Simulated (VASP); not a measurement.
# Ba: surface energy and work function by face, part 4 of 6

How do surface energy, work function and relaxation of Ba depend on the face?

VASP 6.6.1; PBEsol; plane waves and PAW (Ba_sv).

So far. Step 4 (Surface relaxation, 7 atoms, face Ba(110)): The run ended after 4 ionic steps, 0.003 eV below its first step, once the forces on the free atoms met EDIFFG = -0.03. Step 5 (Vacuum level and density of states, 7 atoms, face …): The vacuum level lies 2.43 eV above the Fermi level at the upper face; both faces agree, as the slab has next to no dipole.

### Step 6. Surface relaxation, 9 atoms, face Ba(100)

System of this step: Ba(100). The cell holds 9 atoms: 9 Ba. Cell: a = 4.894 Å, b = 4.894 Å, c = 34.576 Å, α = 90.0°, β = 90.0°, γ = 90.0°. It derives from Ba. 9 layers of bcc Ba, cut at this functional's lattice. Vacuum lies along c.

File INCAR:

```
SYSTEM = Ba
PREC = Normal
ENCUT = 320
EDIFF = 1E-05
NELM = 120
ISMEAR = 1
SIGMA = 0.15
LREAL = .FALSE.
ALGO = Fast
GGA = PS
NBANDS = 55
LORBIT = 11
LWAVE = .FALSE.
LCHARG = .FALSE.
KPAR = 4
IBRION = 2
NSW = 40
ISIF = 2
EDIFFG = -0.03
POTIM = 0.4
MAXMIX = 40
```

File POSCAR:

```
Ba
1.0
    4.8939373562      0.0000000000      0.0000000000
    0.0000000000      4.8939373562      0.0000000000
    0.0000000000      0.0000000000     34.5757494248
Ba
9
Direct
    0.0000000000      0.0000000000      0.2169150400
    0.5000000000      0.5000000000      0.2876862800
    0.0000000000      0.0000000000      0.3584575200
    0.5000000000      0.5000000000      0.4292287600
    0.0000000000      0.0000000000      0.5000000000
    0.5000000000      0.5000000000      0.5707712400
    0.0000000000      0.0000000000      0.6415424800
    0.5000000000      0.5000000000      0.7123137200
    0.0000000000      0.0000000000      0.7830849600
```

File KPOINTS:

```
Automatic mesh
0
Gamma
6 6 1
0 0 0
```

Potentials, in the order of the species: Ba_sv (PBE family, release 64).

Launch:

```bash
$ mpirun -np 4 vasp_std
```

The log of the run:

```text
[banner, memory and clock lines left out]
running    4 mpi-ranks, on    1 nodes
 distrk:  each k-point on    1 cores,    4 groups
 distr:  one band on    1 cores,    1 groups

 POSCAR found type information on POSCAR Ba
 POSCAR found :  1 types and       9 ions
 [... a notice as in an earlier step ...]

 LDA part: xc-table for (Slater+PW92), standard interpolation
 POSCAR, INCAR and KPOINTS ok, starting setup
 FFT: planning ... GRIDC
 FFT: planning ... GRID_SOFT
 FFT: planning ... GRID
 WAVECAR not read
 entering main loop
       N       E                     dE             d eps       ncg     rms          rms(c)
DAV:   1     0.743186356211E+03    0.74319E+03   -0.27880E+04  1228   0.878E+02
DAV:   2     0.669188440663E+02   -0.67627E+03   -0.66894E+03  1487   0.242E+02
DAV:   3    -0.149172300440E+02   -0.81836E+02   -0.80471E+02  1641   0.843E+01
DAV:   4    -0.197969797812E+02   -0.48797E+01   -0.48346E+01  1680   0.186E+01
DAV:   5    -0.200087452075E+02   -0.21177E+00   -0.21044E+00  1736   0.356E+00    0.583E+00
RMM:   6    -0.244059760515E+02   -0.43972E+01   -0.26062E+01  1325   0.501E+00    0.666E+00
RMM:   7    -0.183380447498E+02    0.60679E+01   -0.29602E+00  1318   0.310E+00    0.291E+00
RMM:   8    -0.181515730880E+02    0.18647E+00   -0.16590E+00  1343   0.206E+00    0.149E+00
RMM:   9    -0.181478657812E+02    0.37073E-02   -0.12672E+00  1419   0.123E+00    0.457E-01
RMM:  10    -0.181539596898E+02   -0.60939E-02   -0.29754E-01  1381   0.662E-01    0.269E-01
RMM:  11    -0.181671683900E+02   -0.13209E-01   -0.17117E-01  1410   0.419E-01    0.181E-01
RMM:  12    -0.181779187785E+02   -0.10750E-01   -0.82822E-02  1403   0.236E-01    0.980E-02
RMM:  13    -0.181839494915E+02   -0.60307E-02   -0.47956E-02  1343   0.187E-01    0.707E-02
RMM:  14    -0.181878704064E+02   -0.39209E-02   -0.32418E-02  1316   0.118E-01    0.448E-02
RMM:  15    -0.181898061213E+02   -0.19357E-02   -0.18771E-02  1267   0.899E-02    0.185E-02
RMM:  16    -0.181911166397E+02   -0.13105E-02   -0.14569E-02  1059   0.623E-02    0.118E-02
RMM:  17    -0.181921374605E+02   -0.10208E-02   -0.88034E-03  1026   0.445E-02    0.978E-03
RMM:  18    -0.181929832557E+02   -0.84580E-03   -0.66603E-03   994   0.345E-02    0.688E-03
RMM:  19    -0.181937413447E+02   -0.75809E-03   -0.47370E-03   882   0.304E-02    0.777E-03
RMM:  20    -0.181941555455E+02   -0.41420E-03   -0.34584E-03   959   0.265E-02    0.456E-03
RMM:  21    -0.181944541096E+02   -0.29856E-03   -0.26872E-03   758   0.191E-02    0.491E-03
RMM:  22    -0.181946567449E+02   -0.20264E-03   -0.20237E-03   579   0.148E-02    0.594E-03
RMM:  23    -0.181948208659E+02   -0.16412E-03   -0.16262E-03   520   0.117E-02    0.940E-03
RMM:  24    -0.181949367031E+02   -0.11584E-03   -0.12305E-03   535   0.102E-02    0.922E-03
RMM:  25    -0.181950209297E+02   -0.84227E-04   -0.97389E-04   773   0.110E-02    0.722E-03
RMM:  26    -0.181950933248E+02   -0.72395E-04   -0.76529E-04   514   0.819E-03    0.730E-03
RMM:  27    -0.181951547905E+02   -0.61466E-04   -0.61375E-04   385   0.672E-03    0.871E-03
RMM:  28    -0.181951978635E+02   -0.43073E-04   -0.49032E-04   531   0.715E-03    0.773E-03
RMM:  29    -0.181952318462E+02   -0.33983E-04   -0.40011E-04   633   0.723E-03    0.614E-03
RMM:  30    -0.181952608405E+02   -0.28994E-04   -0.32239E-04   553   0.633E-03    0.514E-03
RMM:  31    -0.181952853557E+02   -0.24515E-04   -0.25135E-04   429   0.514E-03    0.547E-03
RMM:  32    -0.181953060781E+02   -0.20722E-04   -0.20962E-04   365   0.455E-03    0.577E-03
RMM:  33    -0.181953214898E+02   -0.15412E-04   -0.16250E-04   347   0.432E-03    0.570E-03
RMM:  34    -0.181953350236E+02   -0.13534E-04   -0.14024E-04   341   0.417E-03    0.593E-03
RMM:  35    -0.181953460752E+02   -0.11052E-04   -0.10483E-04   322   0.368E-03    0.675E-03
RMM:  36    -0.181953533029E+02   -0.72277E-05   -0.90315E-05   378   0.413E-03
   1 F= -.18195353E+02 E0= -.18199228E+02  d E =-.181954E+02
 curvature:   0.00 expect dE= 0.000E+00 dE for cont linesearch  0.000E+00
 trial: gam= 0.00000 g(F)=  0.302E-02 g(S)=  0.000E+00 ort = 0.000E+00 (trialstep = 0.100E+01)
 search vector abs. value=  0.302E-02
 bond charge predicted
       N       E                     dE             d eps       ncg     rms          rms(c)
DAV:   1    -0.181967665090E+02   -0.14204E-02   -0.20066E-01  1321   0.141E+00    0.734E-02
RMM:   2    -0.181979418104E+02   -0.11753E-02   -0.91710E-03  1167   0.299E-01    0.113E-01
RMM:   3    -0.182000556697E+02   -0.21139E-02   -0.69930E-03  1330   0.155E-01    0.135E-01
RMM:   4    -0.181980946162E+02    0.19611E-02   -0.82294E-04  1326   0.798E-02    0.706E-02
RMM:   5    -0.181978502254E+02    0.24439E-03   -0.24389E-04  1292   0.361E-02    0.640E-02
RMM:   6    -0.181977308160E+02    0.11941E-03   -0.50055E-05  1010   0.170E-02    0.582E-02
RMM:   7    -0.181973302983E+02    0.40052E-03   -0.45740E-04  1052   0.257E-02    0.342E-02
RMM:   8    -0.181972098790E+02    0.12042E-03   -0.73158E-04  1078   0.281E-02    0.106E-02
RMM:   9    -0.181972211492E+02   -0.11270E-04   -0.12195E-04   874   0.141E-02    0.108E-02
RMM:  10    -0.181972252815E+02   -0.41323E-05   -0.64583E-05   703   0.799E-03
   2 F= -.18197225E+02 E0= -.18203039E+02  d E =-.187198E-02
[...]
3 F= -.18207579E+02 E0= -.18213914E+02  d E =-.122257E-01
 curvature:  -2.79 expect dE=-0.251E-02 dE for cont linesearch -0.220E-02
 ZBRENT: increasing intervall
 opt :  10.0000  next Energy=   -18.209698 (dE=-0.143E-01)
 bond charge predicted
       N       E                     dE             d eps       ncg     rms          rms(c)
DAV:   1    -0.181980382907E+02    0.95377E-02   -0.73151E+00  1100   0.841E+00    0.439E-01
RMM:   2    -0.182264878793E+02   -0.28450E-01   -0.17523E-01  1239   0.143E+00    0.275E-01
RMM:   3    -0.182185451720E+02    0.79427E-02   -0.26873E-02  1627   0.484E-01    0.192E-01
RMM:   4    -0.182218809835E+02   -0.33358E-02   -0.96424E-03  1721   0.225E-01    0.218E-01
RMM:   5    -0.182239694470E+02   -0.20885E-02   -0.47150E-03  1720   0.131E-01    0.238E-01
RMM:   6    -0.182240637243E+02   -0.94277E-04   -0.19204E-03  1552   0.826E-02    0.241E-01
RMM:   7    -0.182266874554E+02   -0.26237E-02   -0.18579E-03  1534   0.679E-02    0.267E-01
RMM:   8    -0.182241881443E+02    0.24993E-02   -0.66361E-04  1479   0.523E-02    0.271E-01
RMM:   9    -0.182212350032E+02    0.29531E-02   -0.73132E-04  1381   0.452E-02    0.252E-01
RMM:  10    -0.182196478611E+02    0.15871E-02   -0.81992E-04  1281   0.374E-02    0.229E-01
RMM:  11    -0.182184822894E+02    0.11656E-02   -0.51110E-04  1146   0.267E-02    0.212E-01
RMM:  12    -0.182187266761E+02   -0.24439E-03   -0.14454E-04  1039   0.206E-02    0.217E-01
RMM:  13    -0.182144522545E+02    0.42744E-02   -0.30041E-03  1437   0.711E-02    0.189E-01
RMM:  14    -0.182139705357E+02    0.48172E-03   -0.14670E-03  1081   0.369E-02    0.165E-01
RMM:  15    -0.182128896174E+02    0.10809E-02   -0.16145E-03  1274   0.444E-02    0.134E-01
RMM:  16    -0.182112136376E+02    0.16760E-02   -0.40400E-03  1365   0.666E-02    0.902E-02
RMM:  17    -0.182108478806E+02    0.36576E-03   -0.31898E-03  1275   0.527E-02    0.689E-02
RMM:  18    -0.182105012678E+02    0.34661E-03   -0.15933E-03  1312   0.527E-02    0.503E-02
RMM:  19    -0.182105635052E+02   -0.62237E-04   -0.22555E-03  1303   0.497E-02    0.271E-02
RMM:  20    -0.182107678344E+02   -0.20433E-03   -0.12923E-03  1077   0.340E-02    0.416E-02
RMM:  21    -0.182108091667E+02   -0.41332E-04   -0.26843E-04   975   0.194E-02    0.441E-02
RMM:  22    -0.182107315999E+02    0.77567E-04   -0.95641E-05   968   0.152E-02    0.336E-02
RMM:  23    -0.182106703194E+02    0.61281E-04   -0.42677E-04  1136   0.287E-02    0.126E-02
RMM:  24    -0.182106843112E+02   -0.13992E-04   -0.99913E-05   890   0.124E-02    0.102E-02
RMM:  25    -0.182106913621E+02   -0.70510E-05   -0.40377E-05   776   0.740E-03
   4 F= -.18210691E+02 E0= -.18216721E+02  d E =-.153381E-01
 curvature:  -2.69 expect dE=-0.137E-03 dE for cont linesearch -0.456E-04
 trial: gam=-0.05803 g(F)=  0.510E-04 g(S)=  0.000E+00 ort = 0.226E-03 (trialstep = 0.280E+01)
 search vector abs. value=  0.349E-04
 reached required accuracy - stopping structural energy minimisation
```

Run time: 4 min. Hardware: 4 MPI ranks of Intel Xeon Platinum 8488C (Sapphire Rapids), shared host; peak memory 1.6 GiB.

Parts of OUTCAR (step 6):

```text
   k-points           NKPTS =     10   k-points in BZ     NKDIM =     10   number of bands    NBANDS=     55

   ENCUT  =  320.0 eV  23.52 Ry    4.85 a.u.   7.14  7.14 50.43*2*pi/ulx,y,z

   NELECT =      90.0000    total number of electrons

 E-fermi :   0.3546

 k-point     1 :       0.0000    0.0000    0.0000
  band No.  band energies     occupation
    ...
     44      -0.2225      2.00000
     45      -0.0973      2.00017
     46      -0.0509      2.00089
     47       0.0094      2.00537
     48       0.1597      2.06935
     49       0.5525     -0.06852
     50       0.9699     -0.00000
     51       1.0492     -0.00000
     52       1.0761     -0.00000
     53       1.5251     -0.00000
    ...

  Total       -1.2348276     -1.2348276      0.0403067      0.0000000      0.0000000      0.0000000
  in kB       -2.3890679     -2.3890679      0.0779828      0.0000000      0.0000000      0.0000000
  external PRESSURE =      -1.5667176 kB  Pullay stress =       0.0000000 kB

 POSITION                                       TOTAL-FORCE (eV/Angst)
 -----------------------------------------------------------------------------------
      4.89394      4.89394      7.47227        -0.000000     -0.000000     -0.007836
      2.44697      2.44697     10.00067        -0.000000      0.000000      0.017292
      4.89394      4.89394     12.34957         0.000000     -0.000000     -0.004894
      2.44697      2.44697     14.85494        -0.000000     -0.000000     -0.016622
      0.00000      4.89394     17.28787        -0.000000      0.000000     -0.000000
      2.44697      2.44697     19.72081         0.000000      0.000000      0.016622
      0.00000      0.00000     22.22618        -0.000000      0.000000      0.004894
      2.44697      2.44697     24.57507        -0.000000      0.000000     -0.017292
      0.00000      4.89394     27.10348        -0.000000     -0.000000      0.007836
 -----------------------------------------------------------------------------------
    total drift:                               -0.000000     -0.000000     -0.000000

  FREE ENERGIE OF THE ION-ELECTRON SYSTEM (eV)
  ---------------------------------------------------
  free  energy   TOTEN  =       -18.2106913621 eV

  energy  without entropy=      -18.2287789930  energy(sigma->0) =      -18.21672057

[... 1 part as in an earlier step ...]

[... 15 further parts left out ...]
```

The run keeps the 16 symmetry operations of its start, so it cannot find a distortion of lower symmetry.

The steps of the relaxation:

| step | energy less that of the first step (eV) | largest force (eV/Å) |
| --- | --- | --- |
| 1 | 0.0000 | 0.1392 |
| 2 | -0.0019 | 0.1302 |
| 3 | -0.0122 | 0.0708 |
| 4 | -0.0153 | 0.0173 |

The atoms that moved most (Å):

| atom | dx | dy | dz | length |
| --- | --- | --- | --- | --- |
| Ba8 | 0.000 | 0.000 | -0.054 | 0.054 |
| Ba2 | 0.000 | 0.000 | 0.054 | 0.054 |
| Ba7 | 0.000 | 0.000 | 0.044 | 0.044 |
| Ba3 | 0.000 | 0.000 | -0.044 | 0.044 |
| Ba1 | 0.000 | 0.000 | -0.028 | 0.028 |
| Ba9 | 0.000 | 0.000 | 0.028 | 0.028 |
| Ba6 | 0.000 | 0.000 | -0.014 | 0.014 |
| Ba4 | 0.000 | 0.000 | 0.014 | 0.014 |

The relaxed structure:

```xyz
9
Lattice="4.8939 0.0000 0.0000 0.0000 4.8939 0.0000 0.0000 0.0000 34.5757" Properties=species:S:1:pos:R:3
Ba    0.0000    0.0000    7.4723
Ba    2.4470    2.4470   10.0007
Ba    0.0000    0.0000   12.3496
Ba    2.4470    2.4470   14.8549
Ba    0.0000    0.0000   17.2879
Ba    2.4470    2.4470   19.7208
Ba    0.0000    0.0000   22.2262
Ba    2.4470    2.4470   24.5751
Ba    0.0000    0.0000   27.1035
```

Numbers from this step:

* electronic cycles: 86
* electrons: 90
* free energy (TOTEN): -18.21 eV
* energy at zero smearing: -18.22 eV
* Fermi energy: 0.3546 eV

The run ended after 4 ionic steps, 0.015 eV below its first step, once the forces on the free atoms met EDIFFG = -0.03.

(Continued in part 5 of 6.)

[Lines on the potential files, build, host, timing and source positions are cut from VASP's logs without a mark.]

[Logs are printed without paths, hosts, clocks, repeated set-up lines and the standing remarks that a program may print on its own settings, such as how far it seeks lower states.]

[Hosts, paths, dates, database ids (printed as entryN), source tags and the programs' standing remarks are cut or masked in the printed files.]

[Runs that stopped without an error message from VASP are left out.]

[In band tables of VASP the shares of atoms and orbitals are scaled to a sum of 1 inside the atoms' spheres.]
